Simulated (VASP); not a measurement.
Computed with PBEsol GGA, VASP's PBE PAW potentials (set 64) (plane waves; VASP 6.6.1). Each cell was relaxed at this level.

Without a dispersion term in the relaxation, distances and binding between the weakly bound layers, chains or molecules are unreliable, and so is what depends on them.

Q: Which of these has an unstable (imaginary) mode at Γ?
A. CaGe2, P-3m1 (164)
B. CuNi, Cmmm (65)
C. PtCl2, Pnnm (58)
D. HgS, P3_221 (154)

A: B, CuNi, Cmmm (65). Its optical Γ-point modes are 69i, 181, 291 cm⁻¹. This is a hypothetical ordered cell, which ended non-magnetic from a spin-polarised start; real Cu–Ni alloys are fcc solid solutions, and the unstable mode says nothing against them.
